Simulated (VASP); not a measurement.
Method: PBE GGA, VASP's PBE PAW potentials (set 64) (plane waves; VASP).

The input files of a VASP run:

### KPOINTS
```
Automatic mesh
0
Gamma
1 1 1
0 0 0
```

**INCAR**
```
ALGO  =  Fast
EDIFF  =  1E-5
EDIFFG  =  -0.03
ENCUT  =  400
GGA  =  PE
IBRION  =  2
ISIF  =  2
ISMEAR  =  0
ISYM  =  0
LASPH  =  .True.
LCHARG  =  .False.
LMAXMIX  =  4
LREAL  =  Auto
LWAVE  =  .True.
NELECT  =  290.0
NELM  =  100
NELMIN  =  4
NSW  =  60
PREC  =  Normal
SIGMA  =  0.05
SYSTEM  =  BeGa35N36
```

File POSCAR:
```
BeGa35N36
1
    4.8683178927    -8.4321738171     0.0000000000
    4.8683178927     8.4321738171     0.0000000000
    0.0000000000     0.0000000000    10.5562839806
Ga N Be
35 36 1
Direct
  0.2222220000   0.1111110000   0.2500000000
  0.1111110000   0.2222220000   0.0000000000
  0.2222220000   0.1111110000   0.7500000000
  0.1075820000   0.2211740000   0.4992540000
  0.2161800000   0.4414330000   0.2457970000
  0.1111110000   0.5555560000   0.0000000000
  0.2260990000   0.4435850000   0.7485860000
  0.1102450000   0.5540330000   0.5045960000
  0.2222220000   0.7777780000   0.2500000000
  0.1111110000   0.8888890000   0.0000000000
  0.2222220000   0.7777780000   0.7500000000
  0.1111110000   0.8888890000   0.5000000000
  0.5555560000   0.1111110000   0.2500000000
  0.4444440000   0.2222220000   0.0000000000
  0.5555560000   0.1111110000   0.7500000000
  0.4461440000   0.2185300000   0.4976840000
  0.5575120000   0.4476160000   0.2539430000
  0.4444440000   0.5555560000   0.0000000000
  0.5498240000   0.4400290000   0.7534860000
  0.5602940000   0.7819460000   0.2489580000
  0.4444440000   0.8888890000   0.0000000000
  0.5493940000   0.7740510000   0.7528080000
  0.4446970000   0.8860930000   0.4977150000
  0.8888890000   0.1111110000   0.2500000000
  0.7777780000   0.2222220000   0.0000000000
  0.8888890000   0.1111110000   0.7500000000
  0.7777780000   0.2222220000   0.5000000000
  0.8888890000   0.4444440000   0.2500000000
  0.7777780000   0.5555560000   0.0000000000
  0.8888890000   0.4444440000   0.7500000000
  0.7758290000   0.5530480000   0.4974090000
  0.8888890000   0.7777780000   0.2500000000
  0.7777780000   0.8888890000   0.0000000000
  0.8888890000   0.7777780000   0.7500000000
  0.7772860000   0.8904000000   0.5000870000
  0.2222220000   0.1111110000   0.4385000000
  0.1111110000   0.2222220000   0.1885000000
  0.2222220000   0.1111110000   0.9385000000
  0.1111110000   0.2222220000   0.6885000000
  0.2230530000   0.4445900000   0.4340300000
  0.1111110000   0.5555560000   0.1885000000
  0.2222220000   0.4444440000   0.9385000000
  0.1111110000   0.5555560000   0.6885000000
  0.2222220000   0.7777780000   0.4385000000
  0.1111110000   0.8888890000   0.1885000000
  0.2222220000   0.7777780000   0.9385000000
  0.1111110000   0.8888890000   0.6885000000
  0.5555560000   0.1111110000   0.4385000000
  0.4444440000   0.2222220000   0.1885000000
  0.5555560000   0.1111110000   0.9385000000
  0.4444440000   0.2222220000   0.6885000000
  0.5519610000   0.4441200000   0.4357410000
  0.4444440000   0.5555560000   0.1885000000
  0.5555560000   0.4444440000   0.9385000000
  0.4470490000   0.5578830000   0.6904340000
  0.5553230000   0.7724720000   0.4391340000
  0.4444440000   0.8888890000   0.1885000000
  0.5555560000   0.7777780000   0.9385000000
  0.4444440000   0.8888890000   0.6885000000
  0.8888890000   0.1111110000   0.4385000000
  0.7777780000   0.2222220000   0.1885000000
  0.8888890000   0.1111110000   0.9385000000
  0.7777780000   0.2222220000   0.6885000000
  0.8888890000   0.4444440000   0.4385000000
  0.7777780000   0.5555560000   0.1885000000
  0.8888890000   0.4444440000   0.9385000000
  0.7777780000   0.5555560000   0.6885000000
  0.8888890000   0.7777780000   0.4385000000
  0.7777780000   0.8888890000   0.1885000000
  0.8888890000   0.7777780000   0.9385000000
  0.7777780000   0.8888890000   0.6885000000
  0.4397140000   0.5552520000   0.4992920000
```

POTCAR, in this order: Ga N Be (PBE.64 set). Program: vasp_gam.

The run wrote:

OSZICAR:
```
...
RMM:   6    -0.421933990943E+03    0.10457E-03   -0.20096E-03   377   0.706E-02    0.465E-02
RMM:   7    -0.421933940225E+03    0.50718E-04   -0.29937E-04   364   0.381E-02    0.108E-02
RMM:   8    -0.421933953931E+03   -0.13706E-04   -0.12819E-04   336   0.207E-02    0.170E-02
RMM:   9    -0.421933945224E+03    0.87065E-05   -0.29102E-05   248   0.104E-02
   6 F= -.42193395E+03 E0= -.42193395E+03  d E =-.552238E-01
       N       E                     dE             d eps       ncg     rms          rms(c)
DAV:   1    -0.421933952703E+03    0.12274E-05   -0.30048E-03   408   0.136E-01    0.106E-02
RMM:   2    -0.421933957826E+03   -0.51226E-05   -0.67891E-05   304   0.179E-02    0.532E-03
RMM:   3    -0.421933958089E+03   -0.26316E-06   -0.96935E-06   220   0.677E-03    0.385E-03
RMM:   4    -0.421933957845E+03    0.24434E-06   -0.24458E-06   209   0.335E-03
   7 F= -.42193396E+03 E0= -.42193396E+03  d E =-.552364E-01
       N       E                     dE             d eps       ncg     rms          rms(c)
DAV:   1    -0.421941818051E+03   -0.78600E-02   -0.36260E+00   376   0.483E+00    0.346E-01
RMM:   2    -0.421946685793E+03   -0.48677E-02   -0.62795E-02   364   0.530E-01    0.141E-01
RMM:   3    -0.421947014526E+03   -0.32873E-03   -0.90348E-03   382   0.196E-01    0.105E-01
RMM:   4    -0.421946783025E+03    0.23150E-03   -0.17458E-03   366   0.896E-02    0.326E-02
RMM:   5    -0.421946811648E+03   -0.28623E-04   -0.38864E-04   412   0.397E-02    0.176E-02
RMM:   6    -0.421946815055E+03   -0.34079E-05   -0.65296E-05   317   0.169E-02
   8 F= -.42194682E+03 E0= -.42194682E+03  d E =-.128572E-01
       N       E                     dE             d eps       ncg     rms          rms(c)
DAV:   1    -0.421947006095E+03   -0.19445E-03   -0.15530E-01   424   0.999E-01    0.722E-02
RMM:   2    -0.421947218027E+03   -0.21193E-03   -0.26881E-03   364   0.110E-01    0.297E-02
RMM:   3    -0.421947235711E+03   -0.17684E-04   -0.40647E-04   388   0.412E-02    0.221E-02
RMM:   4    -0.421947226433E+03    0.92782E-05   -0.73879E-05   348   0.186E-02
   9 F= -.42194723E+03 E0= -.42194723E+03  d E =-.132686E-01
       N       E                     dE             d eps       ncg     rms          rms(c)
DAV:   1    -0.421951207209E+03   -0.39715E-02   -0.12370E+00   376   0.277E+00    0.218E-01
RMM:   2    -0.421952909978E+03   -0.17028E-02   -0.23859E-02   365   0.343E-01    0.105E-01
RMM:   3    -0.421953076163E+03   -0.16618E-03   -0.39697E-03   406   0.127E-01    0.775E-02
RMM:   4    -0.421952955106E+03    0.12106E-03   -0.81995E-04   365   0.608E-02    0.254E-02
RMM:   5    -0.421952954673E+03    0.43279E-06   -0.15244E-04   387   0.263E-02    0.177E-02
RMM:   6    -0.421952954302E+03    0.37032E-06   -0.14150E-04   353   0.189E-02    0.135E-02
RMM:   7    -0.421952949059E+03    0.52433E-05   -0.27581E-05   248   0.111E-02
  10 F= -.42195295E+03 E0= -.42195295E+03  d E =-.572263E-02
       N       E                     dE             d eps       ncg     rms          rms(c)
DAV:   1    -0.421952975628E+03   -0.21325E-04   -0.94800E-03   440   0.242E-01    0.202E-02
RMM:   2    -0.421952988074E+03   -0.12446E-04   -0.19521E-04   365   0.305E-02    0.886E-03
RMM:   3    -0.421952989721E+03   -0.16476E-05   -0.31789E-05   251   0.117E-02    0.643E-03
RMM:   4    -0.421952988984E+03    0.73719E-06   -0.56618E-06   218   0.528E-03
  11 F= -.42195299E+03 E0= -.42195299E+03  d E =-.576255E-02
       N       E                     dE             d eps       ncg     rms          rms(c)
DAV:   1    -0.421954325735E+03   -0.13360E-02   -0.46845E-01   376   0.173E+00    0.126E-01
RMM:   2    -0.421954953754E+03   -0.62802E-03   -0.81048E-03   364   0.197E-01    0.551E-02
RMM:   3    -0.421955021189E+03   -0.67435E-04   -0.13274E-03   393   0.741E-02    0.390E-02
RMM:   4    -0.421954991812E+03    0.29377E-04   -0.20990E-04   368   0.319E-02    0.122E-02
RMM:   5    -0.421954994139E+03   -0.23265E-05   -0.46866E-05   280   0.146E-02
  12 F= -.42195499E+03 E0= -.42195499E+03  d E =-.200515E-02
       N       E                     dE             d eps       ncg     rms          rms(c)
DAV:   1    -0.421955003720E+03   -0.11908E-04   -0.35590E-03   440   0.151E-01    0.120E-02
RMM:   2    -0.421955010063E+03   -0.63435E-05   -0.76105E-05   326   0.195E-02    0.596E-03
RMM:   3    -0.421955010611E+03   -0.54813E-06   -0.11680E-05   219   0.751E-03    0.415E-03
RMM:   4    -0.421955010509E+03    0.10195E-06   -0.28395E-06   202   0.347E-03
  13 F= -.42195501E+03 E0= -.42195501E+03  d E =-.202153E-02
       N       E                     dE             d eps       ncg     rms          rms(c)
DAV:   1    -0.421955271853E+03   -0.26124E-03   -0.20511E-01   376   0.115E+00    0.854E-02
RMM:   2    -0.421955578152E+03   -0.30630E-03   -0.38733E-03   364   0.136E-01    0.391E-02
RMM:   3    -0.421955610701E+03   -0.32550E-04   -0.65181E-04   403   0.508E-02    0.286E-02
RMM:   4    -0.421955593060E+03    0.17641E-04   -0.10905E-04   368   0.230E-02    0.849E-03
RMM:   5    -0.421955593041E+03    0.19041E-07   -0.18637E-05   225   0.999E-03
  14 F= -.42195559E+03 E0= -.42195559E+03  d E =-.582531E-03
       N       E                     dE             d eps       ncg     rms          rms(c)
DAV:   1    -0.421955599735E+03   -0.66754E-05   -0.35962E-03   424   0.152E-01    0.110E-02
RMM:   2    -0.421955603572E+03   -0.38362E-05   -0.58491E-05   294   0.165E-02    0.474E-03
RMM:   3    -0.421955603779E+03   -0.20775E-06   -0.83902E-06   209   0.623E-03    0.298E-03
RMM:   4    -0.421955603618E+03    0.16087E-06   -0.14636E-06   156   0.278E-03
  15 F= -.42195560E+03 E0= -.42195560E+03  d E =-.593109E-03
       N       E                     dE             d eps       ncg     rms          rms(c)
DAV:   1    -0.421955641419E+03   -0.37640E-04   -0.76054E-02   376   0.706E-01    0.509E-02
RMM:   2    -0.421955750336E+03   -0.10892E-03   -0.13799E-03   365   0.806E-02    0.222E-02
RMM:   3    -0.421955760120E+03   -0.97839E-05   -0.21107E-04   390   0.299E-02    0.161E-02
RMM:   4    -0.421955754261E+03    0.58589E-05   -0.38189E-05   276   0.136E-02
  16 F= -.42195575E+03 E0= -.42195575E+03  d E =-.150642E-03
       N       E                     dE             d eps       ncg     rms          rms(c)
DAV:   1    -0.421955766241E+03   -0.61215E-05   -0.31699E-03   400   0.144E-01    0.101E-02
RMM:   2    -0.421955770175E+03   -0.39343E-05   -0.52439E-05   277   0.157E-02    0.421E-03
RMM:   3    -0.421955770245E+03   -0.70067E-07   -0.62467E-06   215   0.557E-03    0.267E-03
RMM:   4    -0.421955770040E+03    0.20551E-06   -0.11493E-06   163   0.247E-03
  17 F= -.42195577E+03 E0= -.42195577E+03  d E =-.166422E-03
       N       E                     dE             d eps       ncg     rms          rms(c)
DAV:   1    -0.421955742187E+03    0.28059E-04   -0.42951E-02   376   0.529E-01    0.396E-02
RMM:   2    -0.421955807147E+03   -0.64960E-04   -0.79160E-04   364   0.615E-02    0.171E-02
RMM:   3    -0.421955813788E+03   -0.66417E-05   -0.12218E-04   344   0.227E-02    0.120E-02
RMM:   4    -0.421955810871E+03    0.29171E-05   -0.18969E-05   222   0.978E-03
  18 F= -.42195581E+03 E0= -.42195581E+03  d E =-.408312E-04
       N       E                     dE             d eps       ncg     rms          rms(c)
DAV:   1    -0.421955831210E+03   -0.17422E-04   -0.73574E-03   376   0.219E-01    0.159E-02
RMM:   2    -0.421955841954E+03   -0.10744E-04   -0.13140E-04   363   0.250E-02    0.673E-03
RMM:   3    -0.421955842598E+03   -0.64352E-06   -0.16713E-05   209   0.892E-03    0.448E-03
RMM:   4    -0.421955842218E+03    0.37953E-06   -0.30321E-06   190   0.386E-03
  19 F= -.42195584E+03 E0= -.42195584E+03  d E =-.721784E-04
```

OUTCAR:
```
------------------------ aborting loop because EDIFF is reached ----------------------------------------
  FORCE on cell =-STRESS in cart. coord.  units (eV):
  Direction    XX          YY          ZZ          XY          YZ          ZX
  --------------------------------------------------------------------------------------
  Total       17.0621362     17.4644897     11.4228103      0.0013095     -0.0055178     -0.0219454
  in kB       31.5416528     32.2854573     21.1166007      0.0024208     -0.0102004     -0.0405690
  external PRESSURE =      28.3145703 kB  Pullay stress =       0.0000000 kB
  volume of cell :      866.68
      direct lattice vectors                 reciprocal lattice vectors
     4.868317893 -8.432173817  0.000000000     0.102704879 -0.059296690  0.000000000
     4.868317893  8.432173817  0.000000000     0.102704879  0.059296690  0.000000000
     0.000000000  0.000000000 10.556283981     0.000000000  0.000000000  0.094730305
  FREE ENERGIE OF THE ION-ELECTRON SYSTEM (eV)
  ---------------------------------------------------
  free  energy   TOTEN  =      -421.9558422183 eV

  energy  without entropy=     -421.9558422183  energy(sigma->0) =     -421.95584222

 reached required accuracy - stopping structural energy minimisation
```
(Selected blocks of OUTCAR.)

**CONTCAR**
```
BeGa35N36
   1.00000000000000
     4.8683178927000004   -8.4321738171000007    0.0000000000000000
     4.8683178927000004    8.4321738171000007    0.0000000000000000
     0.0000000000000000    0.0000000000000000   10.5562839805999999
  Ga              N               Be
    35    36     1
Direct
     0.2222998995490299    0.1114841844543306    0.2502922968348203
     0.1118312274954906    0.2237542736876470    0.0000270658845342
     0.2221528549173793    0.1112134903786904    0.7496969344353664
     0.1155549638759114    0.2273974535146541    0.4994602697340031
     0.2256826608162416    0.4461667282293982    0.2563029143819207
     0.1117914008881499    0.5546334675421646    0.0000875737662448
     0.2275411944802076    0.4469463239927149    0.7446172085069934
     0.1153888444644582    0.5544120721329381    0.4995308536439840
     0.2222896399636937    0.7773719841530650    0.2503664160172909
     0.1109864283060071    0.8887671442295026    0.9998188302645210
     0.2221366383629153    0.7772163297450726    0.7497235688392920
     0.1107970669128936    0.8885942120552955    0.4998015095252514
     0.5551928627761256    0.1108200000267153    0.2507593520529128
     0.4451037581255654    0.2237046776316513    0.0000791779468530
     0.5549545323251704    0.1105571011832736    0.7495590116719352
     0.4449266828405765    0.2272442024954221    0.4994450555588513
     0.5533885756981883    0.4460139497955659    0.2564088082856706
     0.4443209154442203    0.5554391728633645    0.9995343031477484
     0.5524385402917258    0.4467816878855873    0.7447376204610313
     0.5535867523185787    0.7739753589334331    0.2563741432382197
     0.4451181598098224    0.8879076952943957    0.0001138622390948
     0.5525360785632016    0.7719701698641424    0.7446620642520105
     0.4448382794113511    0.8836036723914735    0.4994740753530012
     0.8889062390552273    0.1108272024386774    0.2507450916855301
     0.7776631283734369    0.2221017420416374    0.9999562726375427
     0.8888839874855630    0.1106684227961692    0.7495204956451912
     0.7774946287607821    0.2218938060383280    0.4995587068693547
     0.8887262150802507    0.4446213105869116    0.2507506077980245
     0.7759149555002437    0.5546184855525180    0.0001237789127293
     0.8887584613978636    0.4445433628660574    0.7495974537331028
     0.7718101220332311    0.5544504513200970    0.4994771058911502
     0.8881783746348243    0.7773670258018274    0.2503267480047031
     0.7760237367098092    0.8879291298552059    0.0000548322657023
     0.8880437877138085    0.7771501629965213    0.7497831855293067
     0.7718964540671329    0.8836587521562222    0.4994966684241213
     0.2218211947121795    0.1105490717494221    0.4382668989363726
     0.1117805505761289    0.2237735318296932    0.1891220962923626
     0.2222343223448174    0.1112651985716123    0.9386309885326974
     0.1108097783996176    0.2217658163306239    0.6882461077564139
     0.2370046067697146    0.4517056925601360    0.4441677924335797
     0.1116601328231429    0.5545931219464482    0.1891762846072209
     0.2228511467753315    0.4447312515450234    0.9351399130826109
     0.1107071719904521    0.5553002855232254    0.6882700143004401
     0.2217755905770436    0.7774963670863174    0.4383190718434697
     0.1109531690826210    0.8887620843214632    0.1882098096084470
     0.2222595310219886    0.7775187390364637    0.9386458565923986
     0.1107413878213545    0.8885140446598301    0.6886693376911581
     0.5543711137643382    0.1101982869742486    0.4391234747301369
     0.4451690606473944    0.2236731983395729    0.1891618121316124
     0.5551499474956502    0.1107935384427508    0.9385855134819574
     0.4440906561478814    0.2216543233610233    0.6882614381568086
     0.5475307494013599    0.4515273165295582    0.4441862816863552
     0.4442414927319012    0.5554006084768370    0.1866920867061410
     0.5549920783317021    0.4446676398545303    0.9351630082621744
     0.4441783545932269    0.5552016429227468    0.6733316684441357
     0.5476262810448701    0.7621448809054734    0.4441592105767966
     0.4451325377740752    0.8879378967626905    0.1891979079392207
     0.5550314143917054    0.7768627715449875    0.9351327219377540
     0.4440576333381261    0.8885887782445978    0.6882333279268338
     0.8890406794639578    0.1102656399114001    0.4391435902758585
     0.7776482832402053    0.2221093819319279    0.1883850298121273
     0.8889118661753354    0.1108399504812797    0.9385439666090811
     0.7775567694480551    0.2219374415396305    0.6884859572386729
     0.8889347432185435    0.4450427136137840    0.4391434780551289
     0.7758342218185671    0.5545450425088381    0.1892041210188102
     0.8888561461868318    0.4446460375415501    0.9386016204442361
     0.7776051615242126    0.5553107161514640    0.6882409837055178
     0.8887668849832162    0.7774758292916315    0.4382718756737372
     0.7759923120649057    0.8879834532870907    0.1891466003267938
     0.8884543009765687    0.7774828228213780    0.9386811799809365
     0.7776878315278785    0.8886638683471902    0.6882501350817971
     0.4440128483660076    0.5550768081228885    0.5004989746821327
```

### OUTCAR
```
 val. band max:        4.1783780399   @ k =   0.0000   0.0000   0.0000

 cond. band min:       6.4477301129   @ k =   0.0000   0.0000   0.0000


 Fermi energy:         4.4498745039

 k-point     1 :       0.0000    0.0000    0.0000
  band No.  band energies     occupation
      1     -12.8802      2.00000
      2     -12.0389      2.00000
      3     -11.9825      2.00000
      4     -11.6724      2.00000
      5     -11.6425      2.00000
      6     -11.6418      2.00000
      7     -11.5765      2.00000
      8     -11.5756      2.00000
      9     -11.4882      2.00000
     10     -11.0170      2.00000
     11     -10.9833      2.00000
     12     -10.9800      2.00000
     13     -10.9791      2.00000
     14     -10.9640      2.00000
     15     -10.9634      2.00000
     16     -10.9555      2.00000
     17     -10.9550      2.00000
     18     -10.8670      2.00000
     19     -10.8434      2.00000
     20     -10.8422      2.00000
     21     -10.7659      2.00000
     22     -10.6358      2.00000
     23     -10.2676      2.00000
     24     -10.2671      2.00000
     25     -10.2462      2.00000
     26     -10.2406      2.00000
     27     -10.2051      2.00000
     28     -10.1363      2.00000
     29     -10.1358      2.00000
     30     -10.1294      2.00000
     31     -10.0991      2.00000
     32     -10.0954      2.00000
     33     -10.0950      2.00000
     34      -9.9206      2.00000
     35      -9.9186      2.00000
     36      -9.8886      2.00000
     37      -4.0976      2.00000
     38      -3.3458      2.00000
     39      -3.3455      2.00000
     40      -3.3257      2.00000
     41      -3.3130      2.00000
     42      -3.1779      2.00000
     43      -3.1472      2.00000
     44      -3.1467      2.00000
     45      -3.0931      2.00000
     46      -3.0921      2.00000
     47      -3.0633      2.00000
     48      -2.8398      2.00000
     49      -2.8263      2.00000
     50      -2.8256      2.00000
     51      -2.8178      2.00000
...
```

At this cut-off the stress carries a Pulay error, which pulls relaxed volumes low. The cell is charged, with a uniform compensating background. The supercell is sampled at Γ alone, which is coarse: total energies, pressure and levels can be off, energies of defects by several tenths of an eV.

The cell is a supercell with a defect, built from GaN (wurtzite): Be_Ga, charge -3. The acceptor binds only one extra electron; the other two fill the bottom of GaN's conduction band, at 4.18 eV. The printed "val. band max" and "cond. band min" are therefore both conduction levels, and their difference isn't the band gap: the highest valence level lies at 2.66 eV. This is not a bound -3 state of the defect. The run is not spin-polarised, so no state with unpaired spins was tried.
